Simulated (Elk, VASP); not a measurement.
An input for Elk (LDA (PW92), spin-orbit coupling in second variation, all-electron FP-LAPW, Elk's shipped species files, APW+lo basis with extra local orbitals):

```
tasks
  0

spinorb
  .true.

tforce
  .true.

rgkmax
  8.0

gmaxvr
  18.0

lmaxapw
  10

lmaxo
  8

nxlo
  2

lorbcnd
  .true.

lradstp
  2

nrmtscf
  2.0

lmaxi
  4

nempty
  10

stype
  0

swidth
  0.0001

maxscl
  100

scale
  1.889726125

avec
    4.7985402650   -0.0000000615    0.0000000000
   -2.3992700792    4.1556578013    0.0000000000
    0.0000000000    0.0000000000    8.2059000000

atoms
  3
  'Ba.in'
  1
  0.0000000000  0.0000000000  0.0000000000    0.0 0.0 0.0
  'Mg.in'
  2
  0.6666666667  0.3333333333  0.3766600000    0.0 0.0 0.0
  0.3333333333  0.6666666667  0.6233400000    0.0 0.0 0.0
  'Sb.in'
  2
  0.6666666667  0.3333333333  0.7305100000    0.0 0.0 0.0
  0.3333333333  0.6666666667  0.2694900000    0.0 0.0 0.0

ngridk
  6 6 3
```

Task: Write the VASP files for the same calculation.

Result: One set of files that does it:

INCAR:
```
SYSTEM = Ba(MgSb)2
PREC = Accurate
ENCUT = 300
EDIFF = 1E-6
NELM = 100
ALGO = Normal
LREAL = .FALSE.
LASPH = .TRUE.
ISMEAR = 0
SIGMA = 0.01
LMAXMIX = 4
LWAVE = .FALSE.
LCHARG = .FALSE.
ISIF = 2
LSORBIT = .TRUE.
LNONCOLLINEAR = .TRUE.
MAGMOM = 0.0 0.0 0.0 0.0 0.0 0.0 0.0 0.0 0.0 0.0 0.0 0.0 0.0 0.0 0.0
GGA_COMPAT = .FALSE.
LORBIT = 11
```

KPOINTS:
```
Automatic mesh
0
Gamma
6 6 3
0 0 0
```

**POSCAR**
```
Ba(MgSb)2
1
    4.7985400000     0.0000000000     0.0000000000
   -2.3992700000     4.1556580000     0.0000000000
    0.0000000000     0.0000000000     8.2059000000
Ba Mg Sb
1 2 2
Direct
  0.0000000000   0.0000000000   0.0000000000
  0.6666670000   0.3333330000   0.3766600000
  0.3333330000   0.6666670000   0.6233400000
  0.6666670000   0.3333330000   0.7305100000
  0.3333330000   0.6666670000   0.2694900000
```

POTCAR, in this order: Ba_sv Mg Sb (LDA.64 set). Program: vasp_ncl.

The two runs describe the same crystal, functional and task. Each code takes its own potentials, basis and convergence tests.

Fixed occupations appear in VASP as a very narrow Gaussian smearing.

VASP also gives the stress here, which the Elk input doesn't ask for.

VASP's LDA is the Perdew-Zunger fit; the other code's may be Perdew-Wang, which differs slightly.

The structure comes from a computed database's BaMg2Sb2 entry (P-3m1); how it stands against other phases isn't given here. The cell was not relaxed at this level, and it may have been scaled.
